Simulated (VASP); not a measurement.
```yaml
crystal:
  lattice:
    - [1.76815, -3.06252, 0.00000]
    - [1.76815, 3.06252, 0.00000]
    - [0.00000, 0.00000, 6.46037]
  atoms:
    - { symbol: Ti, position: [0.00000, 0.00000, 0.00000] }
    - { symbol: Se, position: [0.33333, 0.66667, 0.23707] }
    - { symbol: Se, position: [0.66667, 0.33333, 0.76293] }
```

Calculation: MS2 meta-GGA, VASP's PBE PAW potentials (set 64) (plane waves; VASP). Run with 520 eV cut-off, 11×11×6 Γ-centred mesh, tetrahedra with Blöchl corrections, potentials Ti_sv Se.

Estimate the energy per atom (σ→0), band gap (over mesh and band path) with the smallest direct gap where there is one.

```
Quantity                                                               Value
----------------------------------  ----------------------------------------
band gap (over mesh and band path)  none (metal, semimetal or under 0.01 eV)
energy per atom (σ→0)                                         -8.330 eV/atom
```

The absolute energy has meaning only against runs of the same code, potentials and settings.

The compound is TiSe2 in the 1T layered structure. It was relaxed first, which changed the volume by +7 %.
